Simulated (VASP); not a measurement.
Here is the system:

```
CdHg3Te4
1.0
    0.00098     6.50898     6.50738
    6.50898     0.00098     6.50738
    3.25498     3.25498     0.00000
Hg Te Cd
3 4 1
Direct
  0.00001   0.00001   0.99998
  0.00004   0.49996   0.00001
  0.49996   0.00004   0.00001
  0.12498   0.12498   0.25004
  0.12536   0.62492   0.24972
  0.62492   0.12536   0.24972
  0.62467   0.62467   0.25066
  0.50007   0.50007   0.99986
```

Calculation: PBEsol GGA, VASP's PBE PAW potentials (set 64) (plane waves; VASP). Run with 400 eV cut-off, 5×5×9 Γ-centred mesh, tetrahedra with Blöchl corrections, potentials Hg Te Cd.

The cores are frozen, which limits the accuracy of field gradients.

Q: Give the principal components of the electric field gradient (V/Å²) and the asymmetry η at each nucleus.

A: 
| atom | Vxx | Vyy | Vzz | η |
|---|---|---|---|---|
| Hg1 | 2.0 | 1.8 | -3.9 | 0.04 |
| Hg2 | 1.5 | 1.4 | -2.9 | 0.06 |
| Hg3 | 1.5 | 1.4 | -2.9 | 0.06 |
| Te4 | -1.9 | -1.1 | 3.1 | 0.25 |
| Te5 | 37.8 | 33.6 | -71.5 | 0.06 |
| Te6 | 37.8 | 33.6 | -71.5 | 0.06 |
| Te7 | -67.2 | -0.6 | 67.8 | 0.98 |
| Cd8 | 0.9 | 0.5 | -1.4 | 0.29 |

The structure was generated: CdHg3Te4 was put into an ordered model structure (Amm2), which need not be its known phase. It was relaxed first.
